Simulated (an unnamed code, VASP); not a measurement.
**CsPbCl3 in two plane-wave programs**

Wanted: the spread between two codes on one cell, functional and k mesh. The cell is generated by rule, not measured, and may not be a known phase. The cell is taken from a series of runs on this material, whose earlier steps may have relaxed, scaled, displaced or heated it; both programs get it as it stands.

Method: plane waves, with VASP 6.6.1 beside it; PBEsol, in the unnamed code.

The structure was built from a prototype and need not be the compound's stable phase.

## 1. Set-up

It takes space group C2/c (No. 15, monoclinic). The conventional cell has a = 13.786 Å, b = 7.775 Å, c = 7.775 Å, α = 90.00°, β = 124.33°, γ = 90.00°. Nearest to Cs lie 12 Cl at 3.48 to 4.48 Å. Pb has 6 Cl at 2.84 to 2.85 Å nearest. Cl has 2 Pb at 2.84 Å and 4 Cs at 3.48 to 4.48 Å nearest. Cl has 2 Pb at 2.85 Å and 4 Cs at 3.67 to 4.10 Å nearest. Farther neighbours and most contacts between anions are not listed.

Structure file:

```
Cs Pb Cl
1.0
    -3.88751    3.88751    5.69222
     3.88751   -3.88751    5.69222
     3.88751    3.88751   -5.69222
Cs Pb Cl
2 2 6
Direct
  0.75937 0.25000 0.50937
  0.24063 0.75000 0.49063
  0.00000 0.00000 0.00000
  0.50000 0.50000 0.00000
  0.80803 0.30803 0.12749
  0.19197 0.69197 0.87251
  0.23199 0.25000 0.98199
  0.76801 0.75000 0.01801
  0.31947 0.19197 0.50000
  0.68053 0.80803 0.50000
```

## 2. VASP: relaxation of cell and atoms, PBEsol

The relaxed volume is the usual yardstick between codes: in a stiff, nearly cubic crystal its relative difference is about their pressure difference at one cell divided by the bulk modulus.

Lines of VASP's logs that name or quote its potential files are left out.

Input file INCAR:

```
SYSTEM = CsPbCl3
PREC = Accurate
ENCUT = 500
EDIFF = 1E-07
NELM = 120
ISMEAR = 0
SIGMA = 0.01
LREAL = .FALSE.
ALGO = Normal
GGA = PS
NBANDS = 54
LORBIT = 11
LWAVE = .FALSE.
LCHARG = .FALSE.
ISIF = 3
IBRION = 2
NSW = 80
EDIFFG = -0.005
LASPH = .TRUE.
GGA_COMPAT = .FALSE.
NELMIN = 4
EFERMI = MIDGAP
KPAR = 2
```

Input file POSCAR:

```
CsPbCl3
1.0
   -3.8875140000      3.8875140000      5.6922220000
    3.8875140000     -3.8875140000      5.6922220000
    3.8875140000      3.8875140000     -5.6922220000
Cs Pb Cl
2 2 6
Direct
    0.7593671688      0.2500000000      0.5093671688
    0.2406328312      0.7500000000      0.4906328312
    0.0000000000      0.0000000000      0.0000000000
    0.5000000000      0.5000000000      0.0000000000
    0.8080270861      0.3080270861      0.1274938174
    0.1919729139      0.6919729139      0.8725061826
    0.2319936340      0.2500000000      0.9819936340
    0.7680063660      0.7500000000      0.0180063660
    0.3194667313      0.1919729139      0.5000000000
    0.6805332687      0.8080270861      0.5000000000
```

Input file KPOINTS:

```
Automatic mesh
0
Gamma
6 6 6
0 0 0
```

The projector-augmented-wave data sets are Cs_sv, Pb_d and Cl (PBE family, release 64).

Started as:

```
mpirun -np 2 vasp_std
```

Numbers of over 12 decimals in the logs are rounded to 6 here.

Output:

```text
[banner, memory and clock lines left out]
running    2 mpi-ranks, on    1 nodes
 distrk:  each k-point on    1 cores,    2 groups
 distr:  one band on    1 cores,    1 groups

 POSCAR found type information on POSCAR CsPbCl
 POSCAR found :  3 types and      10 ions
|                                                                             |
|               ----> ADVICE to this user running VASP <----                  |
|                                                                             |
|     You enforced a specific xc type in the INCAR file but a different       |
|     [... a line on the potential file left out ...]
|     I HOPE YOU KNOW WHAT YOU ARE DOING!                                     |
|                                                                             |

 LDA part: xc-table for (Slater+PW92), standard interpolation
 POSCAR, INCAR and KPOINTS ok, starting setup
 FFT: planning ... GRIDC
 FFT: planning ... GRID_SOFT
 FFT: planning ... GRID
 WAVECAR not read
 entering main loop
       N       E                     dE             d eps       ncg     rms          rms(c)
DAV:   1     0.862246731275E+03    0.86225E+03   -0.37299E+04  7344   0.144E+03
DAV:   2     0.958850402556E+02   -0.76636E+03   -0.73544E+03  8624   0.349E+02
DAV:   3    -0.326843541217E+02   -0.12857E+03   -0.12723E+03  9616   0.164E+02
DAV:   4    -0.381820482867E+02   -0.54977E+01   -0.54769E+01  9416   0.408E+01
DAV:   5    -0.384156237248E+02   -0.23358E+00   -0.23342E+00  9938   0.779E+00    0.719E+00
DAV:   6    -0.369504545610E+02    0.14652E+01   -0.27296E+00 10274   0.143E+01    0.460E+00
DAV:   7    -0.368866944205E+02    0.63760E-01   -0.12233E+00 11502   0.510E+00    0.226E+00
DAV:   8    -0.369087127931E+02   -0.22018E-01   -0.17967E-01 11292   0.251E+00    0.422E-01
DAV:   9    -0.369064959980E+02    0.22168E-02   -0.32601E-02 11574   0.118E+00    0.169E-01
DAV:  10    -0.369075367193E+02   -0.10407E-02   -0.38284E-03  8782   0.248E-01    0.941E-02
DAV:  11    -0.369080618217E+02   -0.52510E-03   -0.62236E-04 10118   0.152E-01    0.209E-02
DAV:  12    -0.369080928940E+02   -0.31072E-04   -0.77469E-05 11648   0.481E-02    0.813E-03
DAV:  13    -0.369080992664E+02   -0.63724E-05   -0.11862E-05  8774   0.135E-02    0.378E-03
DAV:  14    -0.369080996374E+02   -0.37097E-06   -0.10022E-06  8838   0.512E-03    0.205E-03
DAV:  15    -0.369081000008E+02   -0.36341E-06   -0.84027E-07  8006   0.547E-03    0.728E-04
DAV:  16    -0.369081000270E+02   -0.26202E-07   -0.50098E-08  5426   0.132E-03
   1 F= -.36908100E+02 E0= -.36908100E+02  d E =-.369081E+02
[... from here on, the cycles between the ionic steps are left out ...]
   2 F= -.36908264E+02 E0= -.36908264E+02  d E =-.163476E-03
   3 F= -.36908308E+02 E0= -.36908308E+02  d E =-.208140E-03
   4 F= -.36908392E+02 E0= -.36908392E+02  d E =-.841098E-04
   5 F= -.36908476E+02 E0= -.36908476E+02  d E =-.167692E-03
   6 F= -.36908438E+02 E0= -.36908438E+02  d E =-.130098E-03
   7 F= -.36908499E+02 E0= -.36908499E+02  d E =-.191080E-03
   8 F= -.36908571E+02 E0= -.36908571E+02  d E =-.713286E-04
   9 F= -.36908639E+02 E0= -.36908639E+02  d E =-.139425E-03
 curvature:  -4.75 expect dE=-0.104E-03 dE for cont linesearch -0.627E-07
 trial: gam= 0.26564 g(F)=  0.805E-05 g(S)=  0.140E-04 ort = 0.146E-05 (trialstep = 0.179E+01)
 search vector abs. value=  0.342E-04
 bond charge predicted
       N       E                     dE             d eps       ncg     rms          rms(c)
DAV:   1    -0.369087231134E+02   -0.84493E-04   -0.11966E-02  7476   0.563E-01    0.725E-02
DAV:   2    -0.369086982915E+02    0.24822E-04   -0.95781E-04 10038   0.176E-01    0.279E-02
DAV:   3    -0.369086769516E+02    0.21340E-04   -0.48023E-05 10062   0.469E-02    0.152E-02
DAV:   4    -0.369086715774E+02    0.53742E-05   -0.12920E-05 11032   0.232E-02    0.615E-03
DAV:   5    -0.369086700284E+02    0.15490E-05   -0.14775E-06 11012   0.709E-03    0.204E-03
DAV:   6    -0.369086699172E+02    0.11123E-06   -0.82229E-08  4910   0.186E-03    0.121E-03
DAV:   7    -0.369086697538E+02    0.16337E-06   -0.35038E-08  4754   0.133E-03    0.180E-04
DAV:   8    -0.369086697415E+02    0.12359E-07   -0.96783E-09  4656   0.922E-04
  10 F= -.36908670E+02 E0= -.36908670E+02  d E =-.310688E-04
 trial-energy change:   -0.000031  1 .order   -0.000030   -0.000040   -0.000020
 step:   3.1052(harm=  3.6507)  dis= 0.00165  next Energy=   -36.908678 (dE=-0.389E-04)
 reached required accuracy - stopping structural energy minimisation
```

OUTCAR, selected parts (step 2):

```text
ion  position               nearest neighbor table
   1  0.759  0.250  0.509-
   2  0.241  0.750  0.491-
   3  0.000  0.000  0.000-   9 2.84  10 2.84   5 2.84   6 2.84   7 2.85   8 2.85
   4  0.500  0.500  0.000-  10 2.84   9 2.84   5 2.84   6 2.84   7 2.85   8 2.85
   5  0.808  0.308  0.127-   3 2.84   4 2.84
   6  0.192  0.692  0.873-   3 2.84   4 2.84
   7  0.232  0.250  0.982-   3 2.85   4 2.85
   8  0.768  0.750  0.018-   3 2.85   4 2.85
   9  0.319  0.192  0.500-   4 2.84   3 2.84
  10  0.681  0.808  0.500-   3 2.84   4 2.84

  LATTYP: Found a body centered tetragonal cell.
 ALAT       =     7.7750280000
 C/A-ratio  =     1.4642318973

 Subroutine GETGRP returns: Found  4 space group operations
 (whereof  2 operations were pure point group operations)

The static configuration has the point symmetry S_2 .
 The point group associated with its full space group is C_2h.

 Found     68 irreducible k-points:

   k-points           NKPTS =     68   k-points in BZ     NKDIM =     68   number of bands    NBANDS=     54

   dimension x,y,z NGX =    60 NGY =   60 NGZ =   60
   dimension x,y,z NGXF=   120 NGYF=  120 NGZF=  120

   ENCUT  =  500.0 eV  36.75 Ry    6.06 a.u.  14.43 14.43 14.43*2*pi/ulx,y,z

   NELECT =      88.0000    total number of electrons

 k-points in reciprocal lattice and weights: Automatic mesh
   0.00000000  0.00000000  0.00000000       0.005
   0.16666667 -0.00000000  0.00000000       0.019
  -0.00000000  0.16666667  0.00000000       0.009
   0.16666667 -0.00000000 -0.16666667       0.009
   0.33333333  0.00000000 -0.00000000       0.019
   0.00000000  0.33333333 -0.00000000       0.009
   0.33333333  0.00000000 -0.33333333       0.009
   0.50000000  0.00000000 -0.00000000       0.009
   0.00000000  0.50000000 -0.00000000       0.005
[...]
-0.33333333 -0.33333333  0.33333333       0.009
   0.50000000  0.50000000  0.50000000       0.005

 average (electrostatic) potential at core
       1 -48.6761       2 -48.6761       3 -95.1695       4 -95.1695       5 -93.4802
       6 -93.4802       7 -93.5251       8 -93.5251       9 -93.4802      10 -93.4802

 E-fermi :   2.4658

 k-point     1 :       0.0000    0.0000    0.0000
  band No.  band energies     occupation
    ...
     40      -0.6616      2.00000
     41      -0.5676      2.00000
     42      -0.5301      2.00000
     43      -0.5107      2.00000
     44       1.4198      2.00000
     45       3.5117      0.00000
     46       3.7568      0.00000
     47       3.7929      0.00000
     48       5.3035      0.00000
     49       6.0830      0.00000
    ...

 k-point     2 :       0.1667   -0.0000    0.0000
  band No.  band energies     occupation
    ...
     40      -0.6706      2.00000
     41      -0.5723      2.00000
     42      -0.5511      2.00000
     43      -0.4403      2.00000
     44       1.0777      2.00000
     45       3.8167      0.00000
     46       3.9673      0.00000
     47       4.0912      0.00000
     48       5.4937      0.00000
     49       6.1984      0.00000
    ...

 k-point     3 :      -0.0000    0.1667    0.0000
  band No.  band energies     occupation
    ...
     40      -0.6928      2.00000
     41      -0.5789      2.00000
     42      -0.5552      2.00000
     43      -0.4360      2.00000
     44       1.0853      2.00000
     45       3.8193      0.00000
     46       4.0069      0.00000
     47       4.0541      0.00000
     48       5.4890      0.00000
     49       6.2047      0.00000
    ...

  Total        0.0105232     -0.0014725     -0.0130982      0.0000000      0.0000000      0.0194545
  in kB        0.0490477     -0.0068634     -0.0610496      0.0000000      0.0000000      0.0906756
  external PRESSURE =      -0.0062884 kB  Pullay stress =       0.0000000 kB

  energy-cutoff  :      500.00
  volume of cell :      343.75
      direct lattice vectors                 reciprocal lattice vectors
    -3.881880644  3.903784470  5.691558713     0.000149286  0.128080842  0.087951216
     3.862663588 -3.903784470  5.678413348     0.129272813  0.000000000  0.088169455
     3.881880644  3.903784470 -5.691558713     0.129123527  0.128080842  0.000218239

 POSITION                                       TOTAL-FORCE (eV/Angst)
 -----------------------------------------------------------------------------------
     -0.00480      3.97849      2.84249        -0.000000      0.000782      0.000000
      3.86747     -0.07471      2.83592         0.000000     -0.000782      0.000000
     -0.00000      0.00000      0.00000         0.000000      0.000000      0.000000
     -0.00961      0.00000      5.68499         0.000000      0.000000      0.000000
     -1.45264      2.44203      5.62018        -0.001697     -0.002883     -0.002703
      5.31530      1.46175      0.05823         0.001697      0.002883      0.002703
      3.87708      3.76523     -2.84907         0.000000     -0.002206      0.000000
     -0.01441      0.13855      8.52748         0.000000      0.002206      0.000000
      1.44303      2.44203      0.06481         0.001697     -0.002883      0.002703
      2.41963      1.46175      5.61361        -0.001697      0.002883     -0.002703
 -----------------------------------------------------------------------------------
    total drift:                                0.000000     -0.000000      0.000000

  FREE ENERGIE OF THE ION-ELECTRON SYSTEM (eV)
  ---------------------------------------------------
  free  energy   TOTEN  =       -36.9086697415 eV

  energy  without entropy=      -36.9086697415  energy(sigma->0) =      -36.90866974

 reached required accuracy - stopping structural energy minimisation

 total charge
# of ion       s       p       d       tot
------------------------------------------
    1        1.843   4.700   0.021   6.563
    2        1.843   4.700   0.021   6.563
    3        1.506   0.430   9.854  11.790
    4        1.506   0.430   9.854  11.790
    5        1.590   3.501   0.000   5.091
    6        1.590   3.501   0.000   5.091
    7        1.589   3.497   0.000   5.086
    8        1.589   3.497   0.000   5.086
    9        1.590   3.501   0.000   5.091
   10        1.590   3.501   0.000   5.091
--------------------------------------------------
tot         16.236  31.257  19.750  67.243

[... 3 further parts left out ...]
```

CONTCAR:

```
CsPbCl3
   1.00000000000000
    -3.8818806438434525    3.9037844702592226    5.6915587134673205
     3.8626635876823618   -3.9037844702592226    5.6784133476417171
     3.8818806438434525    3.9037844702592226   -5.6915587134673205
  Cs              Pb              Cl
     2     2     6
Direct
     0.7595685027893959    0.2500000000000000    0.5095685027893959
     0.2404314972106041    0.7500000000000000    0.4904314972106041
     0.0000000000000000    0.0000000000000000    0.0000000000000000
     0.5000000000000000    0.5000000000000000    0.0000000000000000
     0.8068622810581221    0.3077414857963423    0.1264343995822538
     0.1931377189418781    0.6922585142036578    0.8735656004177461
     0.2322542119398161    0.2500000000000000    0.9822542119398162
     0.7677457880601838    0.7500000000000000    0.0177457880601838
     0.3186929137859045    0.1922585142036577    0.4991207952617797
     0.6813070862140955    0.8077414857963422    0.5008792047382205
```

[end of part 1 of 2]

[Lines on the potential files, build, host, timing and source positions are cut from VASP's logs without a mark.]

[Logs are printed without paths, hosts, clocks, repeated set-up lines and the standing remarks that a program may print on its own settings, such as how far it seeks lower states.]

[Hosts, paths, dates, database ids (printed as entryN), source tags and the programs' standing remarks are cut or masked in the printed files.]

[VASP runs that did not converge can be left out without a line of their own.]
